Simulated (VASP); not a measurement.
OSZICAR of a VASP run on NbC (rock salt):

**OSZICAR**
```
       N       E                     dE             d eps       ncg     rms          rms(c)
RMM:   1     0.199329971584E+03    0.19933E+03   -0.71698E+03   864   0.122E+03
RMM:   2     0.234388308688E+02   -0.17589E+03   -0.20631E+03   864   0.439E+02
RMM:   3     0.699766655984E+01   -0.16441E+02   -0.40891E+02   864   0.372E+02
RMM:   4    -0.804821556119E+01   -0.15046E+02   -0.14162E+02   864   0.198E+02
RMM:   5    -0.147571964932E+02   -0.67090E+01   -0.62330E+01   864   0.122E+02
RMM:   6    -0.185568117104E+02   -0.37996E+01   -0.34656E+01   864   0.851E+01
RMM:   7    -0.206828600750E+02   -0.21260E+01   -0.20104E+01   864   0.635E+01
RMM:   8    -0.219719577058E+02   -0.12891E+01   -0.12337E+01   864   0.474E+01
RMM:   9    -0.236988356695E+02   -0.17269E+01   -0.17004E+01  3129   0.377E+01
RMM:  10    -0.240996300919E+02   -0.40079E+00   -0.33725E+00  3327   0.100E+01
RMM:  11    -0.242033778808E+02   -0.10375E+00   -0.93151E-01  3327   0.591E+00
RMM:  12    -0.242498772463E+02   -0.46499E-01   -0.44593E-01  3379   0.406E+00    0.124E+01
RMM:  13    -0.202646159667E+02    0.39853E+01   -0.15768E+01  3273   0.284E+01    0.332E+00
RMM:  14    -0.203823608826E+02   -0.11774E+00   -0.21276E+00  3282   0.974E+00    0.194E+00
RMM:  15    -0.204248469766E+02   -0.42486E-01   -0.61648E-01  3194   0.512E+00    0.572E-01
RMM:  16    -0.204561886598E+02   -0.31342E-01   -0.37118E-01  3223   0.357E+00    0.525E-01
RMM:  17    -0.204619651625E+02   -0.57765E-02   -0.13271E-01  3100   0.273E+00    0.139E-01
RMM:  18    -0.204715497353E+02   -0.95846E-02   -0.97303E-02  3318   0.196E+00    0.137E-01
RMM:  19    -0.204756645822E+02   -0.41148E-02   -0.42043E-02  3282   0.146E+00    0.541E-02
RMM:  20    -0.204788775890E+02   -0.32130E-02   -0.32547E-02  3240   0.117E+00    0.122E-01
RMM:  21    -0.204808307379E+02   -0.19531E-02   -0.19160E-02  3296   0.928E-01    0.163E-01
RMM:  22    -0.204823249832E+02   -0.14942E-02   -0.14519E-02  3224   0.771E-01    0.224E-01
RMM:  23    -0.204832317260E+02   -0.90674E-03   -0.86563E-03  3298   0.629E-01    0.247E-01
RMM:  24    -0.204836775646E+02   -0.44584E-03   -0.64937E-03  3275   0.563E-01    0.162E-01
RMM:  25    -0.204840623695E+02   -0.38480E-03   -0.42069E-03  3298   0.450E-01    0.120E-01
RMM:  26    -0.204843468166E+02   -0.28445E-03   -0.29040E-03  3346   0.359E-01    0.108E-01
RMM:  27    -0.204845475755E+02   -0.20076E-03   -0.21309E-03  3304   0.306E-01    0.760E-02
RMM:  28    -0.204846968671E+02   -0.14929E-03   -0.15457E-03  3265   0.259E-01    0.581E-02
RMM:  29    -0.204848180243E+02   -0.12116E-03   -0.12007E-03  3176   0.219E-01    0.409E-02
RMM:  30    -0.204849015382E+02   -0.83514E-04   -0.88796E-04  3152   0.219E-01    0.739E-03
RMM:  31    -0.204849792605E+02   -0.77722E-04   -0.75697E-04  3055   0.162E-01    0.491E-03
RMM:  32    -0.204850343891E+02   -0.55129E-04   -0.54247E-04  2869   0.143E-01    0.529E-03
RMM:  33    -0.204850872982E+02   -0.52909E-04   -0.51977E-04  2705   0.116E-01    0.286E-03
RMM:  34    -0.204851236623E+02   -0.36364E-04   -0.34791E-04  2626   0.101E-01    0.530E-03
RMM:  35    -0.204851550672E+02   -0.31405E-04   -0.30317E-04  2544   0.896E-02    0.289E-03
RMM:  36    -0.204851765445E+02   -0.21477E-04   -0.20584E-04  2460   0.786E-02    0.376E-03
RMM:  37    -0.204851965721E+02   -0.20028E-04   -0.19320E-04  2412   0.692E-02    0.257E-03
RMM:  38    -0.204852102419E+02   -0.13670E-04   -0.13086E-04  2321   0.606E-02    0.367E-03
RMM:  39    -0.204852225389E+02   -0.12297E-04   -0.11908E-04  2242   0.539E-02    0.295E-03
RMM:  40    -0.204852321582E+02   -0.96193E-05   -0.92782E-05  2216   0.477E-02    0.362E-03
RMM:  41    -0.204852417015E+02   -0.95433E-05   -0.93072E-05  2114   0.423E-02    0.265E-03
RMM:  42    -0.204852505212E+02   -0.88197E-05   -0.86071E-05  2048   0.374E-02    0.336E-03
RMM:  43    -0.204852577939E+02   -0.72727E-05   -0.71398E-05  2027   0.336E-02    0.239E-03
RMM:  44    -0.204852634416E+02   -0.56477E-05   -0.55397E-05  1958   0.297E-02    0.297E-03
RMM:  45    -0.204852679892E+02   -0.45476E-05   -0.44629E-05  1870   0.266E-02    0.233E-03
RMM:  46    -0.204852714706E+02   -0.34814E-05   -0.34299E-05  1805   0.236E-02    0.280E-03
RMM:  47    -0.204852744342E+02   -0.29636E-05   -0.29099E-05  1738   0.213E-02    0.233E-03
RMM:  48    -0.204852768180E+02   -0.23838E-05   -0.23635E-05  1645   0.190E-02    0.267E-03
RMM:  49    -0.204852789127E+02   -0.20947E-05   -0.20616E-05  1563   0.171E-02    0.227E-03
RMM:  50    -0.204852806292E+02   -0.17164E-05   -0.16986E-05  1510   0.155E-02    0.250E-03
RMM:  51    -0.204852821160E+02   -0.14868E-05   -0.14828E-05  1444   0.138E-02    0.234E-03
RMM:  52    -0.204852833804E+02   -0.12644E-05   -0.12569E-05  1409   0.126E-02    0.241E-03
RMM:  53    -0.204852844472E+02   -0.10668E-05   -0.11062E-05  1379   0.113E-02    0.236E-03
RMM:  54    -0.204852853244E+02   -0.87720E-06   -0.94097E-06  1461   0.106E-02
   1 F= -.20485285E+02 E0= -.20484792E+02  d E =-.147852E-02
```

**Question.** Which electronic solver shows in the log?

**Answer.** It is RMM-DIIS (ALGO = Fast or VeryFast). The INCAR had ALGO = VeryFast.

**Question.** Can the final energy be trusted as converged?

**Answer.** Not on this log alone. The calculation finished and met its thresholds, but VASP warned that a diagonalisation (ZHEGV) failed within the RMM-DIIS solver. RMM-DIIS without Davidson steps first can also converge while missing some of the lowest states, so the energy should be compared with a run at ALGO = Normal. It stopped with EDIFF = 1E-6, NELM = 100 (PBE GGA, plane waves, VASP's PBE PAW potentials (set 64)).

The compound is NbC in the rock salt structure. The cell was not relaxed at this level. The run is one of a series of settings (ALGO = VeryFast against the base run), some of them coarse on purpose. The electron count is odd and the run is not spin-polarised, which forces a metal.
